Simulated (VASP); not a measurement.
# PbS in VASP: single point with LDA

Aim: the single point of PbS with LDA.

Program: VASP 6.6.1. These are calculated values, not measurements. Logs are shortened: lines on timing, memory, paths and dates and some standing lists are left out, and cuts for length are marked.

## Step 1: The cell of the first run

The cell holds a slab with vacuum, 10 atoms: a = 4.200 Å, b = 5.940 Å, c = 26.400 Å, α = 90.00°, β = 90.00°, γ = 90.00°.

## Step 2: Single point, LDA

INCAR

```
SYSTEM = PbS
ALGO = Normal
DIPOL = 0.5 0.5 0.500
EDIFF = 1E-6
ENCUT = 520
IDIPOL = 3
ISIF = 2
ISMEAR = -1
LASPH = .True.
LCHARG = .True.
LDIPOL = .True.
LELF = .True.
LREAL = .False.
LVACPOTAV = .True.
LVHAR = .True.
LWAVE = .False.
NBANDS = 61
NELM = 60
PREC = Accurate
SIGMA = 0.03
```

KPOINTS

```
k-points
0
Gamma
  8 6 1
  0 0 0
```

POSCAR

```
PbS
1.0
    4.2002142800      0.0000000000      0.0000000000
    0.0000000000      5.9400000000      0.0000000000
    0.0000000000      0.0000000000     26.4004285605
Pb S
5 5
Direct
    0.5000000000      0.5000000000      0.3505319269
    0.0000000000      0.0000000000      0.4193423030
    0.5000000000      0.5000000000      0.4999999996
    0.0000000000      0.0000000000      0.5806576970
    0.5000000000      0.5000000000      0.6494680740
    0.5000000000      0.0000000000      0.3499907220
    0.0000000000      0.5000000000      0.4195833161
    0.5000000000      0.0000000000      0.4999999994
    0.0000000000      0.5000000000      0.5804166846
    0.5000000000      0.0000000000      0.6500092773
```

Potentials or basis: VASP PAW LDA potentials, release 64 (Pb_d, S).

Run with:

```bash
$ cat potpaw_LDA.64/Pb_d/POTCAR potpaw_LDA.64/S/POTCAR > POTCAR
$ mpirun -np 1 vasp_std > vasp.out
```

OUTCAR:

```text
SYSTEM = PbS
   EDIFF = 1E-6
   ENCUT = 520
   ISIF = 2
   ISMEAR = -1
   LASPH = .True.
   LREAL = .False.
   NELM = 60
   PREC = Accurate

 ion  position               nearest neighbor table
   1  0.500  0.500  0.351-   7 2.78   7 2.78   6 2.97   6 2.97   3 3.95   2 4.07   2 4.07   2 4.07
                             2 4.07
   2  0.000  0.000  0.419-   6 2.79   6 2.79   7 2.97   7 2.97   8 2.99   8 2.99   1 4.07   1 4.07
                             1 4.07   1 4.07
   3  0.500  0.500  0.500-   8 2.97   8 2.97   7 2.99   7 2.99   9 2.99   9 2.99   1 3.95   5 3.95

   4  0.000  0.000  0.581-  10 2.79  10 2.79   9 2.97   9 2.97   8 2.99   8 2.99   5 4.07   5 4.07
                             5 4.07   5 4.07
   5  0.500  0.500  0.649-   9 2.78   9 2.78  10 2.97  10 2.97   3 3.95   4 4.07   4 4.07   4 4.07
                             4 4.07
   6  0.500  0.000  0.350-   2 2.79   2 2.79   1 2.97   1 2.97
   7  0.000  0.500  0.420-   1 2.78   1 2.78   2 2.97   2 2.97   3 2.99   3 2.99
   8  0.500  0.000  0.500-   3 2.97   3 2.97   2 2.99   2 2.99   4 2.99   4 2.99
   9  0.000  0.500  0.580-   5 2.78   5 2.78   4 2.97   4 2.97   3 2.99   3 2.99
  10  0.500  0.000  0.650-   4 2.79   4 2.79   5 2.97   5 2.97

  LATTYP: Found a simple orthorhombic cell.
 ALAT       =     4.2002142800
 B/A-ratio  =     1.4142135625
 C/A-ratio  =     6.2854956439

  Lattice vectors:

 A1 = (   4.2002142800,   0.0000000000,   0.0000000000)
 A2 = (   0.0000000000,   5.9400000000,   0.0000000000)
 A3 = (   0.0000000000,   0.0000000000,  26.4004285605)

Analysis of symmetry for initial positions (statically):
=====================================================================
 Subroutine PRICEL returns:
 Original cell was already a primitive cell.

 Routine SETGRP: Setting up the symmetry group for a
 simple orthorhombic supercell.

 Subroutine GETGRP returns: Found  8 space group operations
 (whereof  8 operations were pure point group operations)
 out of a pool of  8 trial point group operations.

The static configuration has the point symmetry D_2h.

Analysis of symmetry for dynamics (positions and initial velocities):
=====================================================================
 Subroutine PRICEL returns:
 Original cell was already a primitive cell.

 Routine SETGRP: Setting up the symmetry group for a
 simple orthorhombic supercell.

 Subroutine GETGRP returns: Found  8 space group operations
 (whereof  8 operations were pure point group operations)
 out of a pool of  8 trial point group operations.

The dynamic configuration has the point symmetry D_2h.

 Subroutine INISYM returns: Found  8 space group operations
 (whereof  8 operations are pure point group operations),
 and found     1 'primitive' translations

----------------------------------------------------------------------------------------

                                     Primitive cell

  volume of cell :     658.6715

  direct lattice vectors                    reciprocal lattice vectors
     4.200214280  0.000000000  0.000000000     0.238083091  0.000000000  0.000000000
     0.000000000  5.940000000  0.000000000     0.000000000  0.168350168  0.000000000
     0.000000000  0.000000000 26.400428560     0.000000000  0.000000000  0.037878173

  length of vectors
     4.200214280  5.940000000 26.400428560     0.238083091  0.168350168  0.037878173

  position of ions in fractional coordinates (direct lattice)
     0.500000000  0.500000000  0.350531927
     0.000000000  0.000000000  0.419342303
     0.500000000  0.500000000  0.500000000
     0.000000000  0.000000000  0.580657697
     0.500000000  0.500000000  0.649468074
     0.500000000  0.000000000  0.349990722
     0.000000000  0.500000000  0.419583316
     0.500000000  0.000000000  0.499999999
     0.000000000  0.500000000  0.580416685
     0.500000000  0.000000000  0.650009277

  ion indices of the primitive-cell ions
   primitive index   ion index
                 1           1
                 2           2
                 3           3
                 4           4
                 5           5
                 6           6
                 7           7
                 8           8
                 9           9
                10          10

----------------------------------------------------------------------------------------

 KPOINTS: k-points

Automatic generation of k-mesh.
 Grid dimensions read from file:
 generate k-points for:    8    6    1

 Generating k-lattice:

  Cartesian coordinates                     Fractional coordinates (reciprocal lattice)
     0.029760386  0.000000000  0.000000000     0.125000000  0.000000000  0.000000000
     0.000000000  0.028058361  0.000000000     0.000000000  0.166666667  0.000000000
     0.000000000  0.000000000  0.037878173     0.000000000  0.000000000  1.000000000

  Length of vectors
     0.029760386  0.028058361  0.037878173

  Shift w.r.t. Gamma in fractional coordinates (k-lattice)
     0.000000000  0.000000000  0.000000000

 Subroutine IBZKPT returns following result:
 ===========================================

 Found     20 irreducible k-points:

 Following reciprocal coordinates:
            Coordinates               Weight
  0.000000  0.000000  0.000000      1.000000
  0.125000  0.000000  0.000000      2.000000
  0.250000  0.000000  0.000000      2.000000
  0.375000  0.000000  0.000000      2.000000
  0.500000  0.000000  0.000000      1.000000
  0.000000  0.166667  0.000000      2.000000
[... 12 lines left out ...]
  0.375000  0.500000  0.000000      2.000000
  0.500000  0.500000  0.000000      1.000000
   k-points           NKPTS =     20   k-points in BZ     NKDIM =     20   number of bands    NBANDS=     61
   number of dos      NEDOS =    301   number of ions     NIONS =     10
   total plane-waves  NPLWV = 301056
   dimension x,y,z NGX =    32 NGY =   48 NGZ =  196
   dimension x,y,z NGXF=    64 NGYF=   96 NGZF=  392
   ions per type =               5   5
   NGX,Y,Z   is equivalent  to a cutoff of  12.67, 13.43, 12.34 a.u.
   NGXF,Y,Z  is equivalent  to a cutoff of  25.33, 26.87, 24.68 a.u.
 SYSTEM =  PbS
   PREC   = accura    normal or accurate (medium, high low for compatibility)
   ISTART =      0    job   : 0-new  1-cont  2-samecut
   ICHARG =      2    charge: 1-file 2-atom 10-const
   ISPIN  =      1    spin polarized calculation?
   LNONCOLLINEAR =      F non collinear calculations
   LSORBIT =      F    spin-orbit coupling
   LASPH  =      T    aspherical Exc in radial PAW
   ENCUT  =  520.0 eV  38.22 Ry    6.18 a.u.   7.81 11.04 49.09*2*pi/ulx,y,z
   NELM   =     60;   NELMIN=  2; NELMDL= -5     # of ELM steps
   EDIFF  = 0.1E-05   stopping-criterion for ELM
   LREAL  =      F    real-space projection
   EDIFFG = 0.1E-04   stopping-criterion for IOM
   NSW    =      0    number of steps for IOM
   IBRION =     -1    ionic relax: 0-MD 1-quasi-New 2-CG
   NFREE  =      0    steps in history (QN), initial steepest desc. (CG)
   ISIF   =      2    stress and relaxation
   ISYM   =      2    0-nonsym 1-usesym 2-fastsym
   POTIM  = 0.5000    time-step for ionic-motion
   TEBEG  =    0.0;   TEEND  =   0.0 temperature during run
   PSTRESS=    0.0 pullay stress
   NELECT =     100.0000    total number of electrons
   NUPDOWN=      -1.0000    fix difference up-down
   EMIN   =  10.00;   EMAX   =-10.00  energy-range for DOS
   EFERMI =   0.00;   METHOD = LEGACY
   ISMEAR =    -1;   SIGMA  =   0.03  broadening in eV -4-tet -1-fermi 0-gaus
   EFERMI_NEDOS =   21; number of points for ismear=-14 and -15
   IALGO  =     38    algorithm
   IMIX   =      4    mixing-type and parameters
     AMIX     =   0.40;   BMIX     =  1.00
     AMIX_MAG =   1.60;   BMIX_MAG =  1.00
  volume/ion in A,a.u.               =      65.87       444.49
  Fermi-wavevector in a.u.,A,eV,Ry     =   0.873344  1.650380 10.377562  0.762729
  Thomas-Fermi vector in A             =   1.992721
   LORBIT       =      0    0 simple, 1 ext, 2 COOP (PROOUT), +10 PAW based schemes
   GGA     = CA    functional components
   LHFCALC =     F    Hartree Fock is set to
   AEXX    =    0.0000 exact exchange contribution
   IVDW    =     0    specifies the selected vdW correction
   LEPSILON=     F    determine dielectric tensor
   LRPA    =     F    only Hartree local field effects (RPA)
 non-spin polarized calculation
  energy-cutoff  :      520.00
  volume of cell :      658.67
 maximum number of plane-waves:     17834
 NGX is ok and might be reduce to    32
   NGX = 15   NGY = 23   NGZ = 99

 number of electron     100.0000000 magnetization

 dipolmoment           0.000000      0.000000      0.000000 electrons x Angstroem

 number of electron      99.9999987 magnetization

 dipolmoment           0.000000      0.000000     -0.000000 electrons x Angstroem

 Free energy of the ion-electron system (eV)
  ---------------------------------------------------
  ext. energy  EPLUGINS =         0.00000000
  ---------------------------------------------------
  free energy    TOTEN  =       -47.96203287 eV

  energy without entropy =      -47.95838836  energy(sigma->0) =      -47.96021062

 E-fermi :  -0.4899     XC(G=0):  -4.4589

 val. band max:       -0.5558545815   @ k =   0.5000   0.5000   0.0000
 cond. band min:      -0.4775852891   @ k =   0.3750   0.5000   0.0000
 fundamental gap:      0.0782692924
 Fermi energy:        -0.4898955074

 k-point     1 :       0.0000    0.0000    0.0000
  band No.  band energies     occupation
      1     -17.8169      2.00000
      2     -17.8139      2.00000
      3     -17.8123      2.00000
      4     -17.8099      2.00000
      5     -17.7768      2.00000
      6     -17.7491      2.00000
[... 53 lines left out ...]
     60       3.5821      0.00000
     61       3.6734      0.00000

 k-point     2 :       0.1250    0.0000    0.0000
  band No.  band energies     occupation
      1     -17.8364      2.00000
      2     -17.8301      2.00000
      3     -17.8052      2.00000
      4     -17.7980      2.00000
      5     -17.7657      2.00000
      6     -17.7457      2.00000
[... 53 lines left out ...]
     60       3.5753      0.00000
     61       3.6720      0.00000

 k-point     3 :       0.2500    0.0000    0.0000
  band No.  band energies     occupation
      1     -17.8703      2.00000
      2     -17.8557      2.00000
      3     -17.7941      2.00000
      4     -17.7818      2.00000
      5     -17.7495      2.00000
      6     -17.7459      2.00000
[... 1077 lines left out ...]
     60       2.8878      0.00000
     61       2.8908      0.00000

 k-point    20 :       0.5000    0.5000    0.0000
  band No.  band energies     occupation
      1     -17.9065      2.00000
      2     -17.8807      2.00000
      3     -17.7807      2.00000
      4     -17.7655      2.00000
      5     -17.7644      2.00000
      6     -17.7094      2.00000
[... 53 lines left out ...]
     60       2.8315      0.00000
     61       2.9478      0.00000

------------------------ aborting loop because EDIFF is reached ----------------------------------------

  FORCE on cell =-STRESS in cart. coord.  units (eV):
  Direction    XX          YY          ZZ          XY          YZ          ZX
  --------------------------------------------------------------------------------------
  -------------------------------------------------------------------------------------
  Total       -2.5569113     -8.4646310      0.0343735     -0.0000000      0.0000000      0.0000000
  in kB       -6.2195273    -20.5896870      0.0836113     -0.0000000      0.0000000      0.0000000
  external PRESSURE =      -8.9085343 kB  Pullay stress =       0.0000000 kB

 VOLUME and BASIS-vectors are now :
 -----------------------------------------------------------------------------
  energy-cutoff  :      520.00
  volume of cell :      658.67
      direct lattice vectors                 reciprocal lattice vectors
     4.200214280  0.000000000  0.000000000     0.238083091  0.000000000  0.000000000
     0.000000000  5.940000000  0.000000000     0.000000000  0.168350168  0.000000000
     0.000000000  0.000000000 26.400428560     0.000000000  0.000000000  0.037878173

 POSITION                                       TOTAL-FORCE (eV/Angst)
 -----------------------------------------------------------------------------------
      2.10011      2.97000      9.25419         0.000000      0.000000     -0.018637
      0.00000      0.00000     11.07082        -0.000000      0.000000      0.002558
      2.10011      2.97000     13.20021         0.000000      0.000000      0.000000
      0.00000      0.00000     15.32961         0.000000      0.000000     -0.002558
      2.10011      2.97000     17.14624         0.000000      0.000000      0.018637
      2.10011      0.00000      9.23991         0.000000      0.000000     -0.004450
      0.00000      2.97000     11.07718         0.000000      0.000000      0.005628
      2.10011      0.00000     13.20021         0.000000      0.000000      0.000000
      0.00000      2.97000     15.32325         0.000000      0.000000     -0.005628
      2.10011      0.00000     17.16052         0.000000     -0.000000      0.004450
 -----------------------------------------------------------------------------------
    total drift:                                0.000000      0.000000     -0.000003

  FREE ENERGIE OF THE ION-ELECTRON SYSTEM (eV)
  ---------------------------------------------------
  free  energy   TOTEN  =       -47.9620328716 eV

  energy  without entropy=      -47.9583883649  energy(sigma->0) =      -47.96021062

 vacuum level on the upper side and lower side of the slab         4.029         4.029
```

Wall time 17 min (1 thread of Intel Xeon 6975P-C (Granite Rapids), shared host); peak memory 0.8 GiB.

What came out:

```yaml
Free_energy: -47.9620 eV
Largest_force: 0.019 eV/Å
Band_gap_on_the_k_mesh: zero (bands 50 and 51 overlap by 0.09 eV)
```

Forces on the atoms (eV/Å):
```
Pb   0.000  0.000 -0.019
Pb   0.000  0.000  0.003
Pb   0.000  0.000  0.000
Pb   0.000  0.000 -0.003
Pb   0.000  0.000  0.019
S    0.000  0.000 -0.004
S    0.000  0.000  0.006
S    0.000  0.000  0.000
S    0.000  0.000 -0.006
S    0.000  0.000  0.004
```

Caveat: spin-orbit coupling is left out, which moves the levels of the heavy elements.

The gap in the log of VASP goes by the Fermi energy; the results here count the filled bands.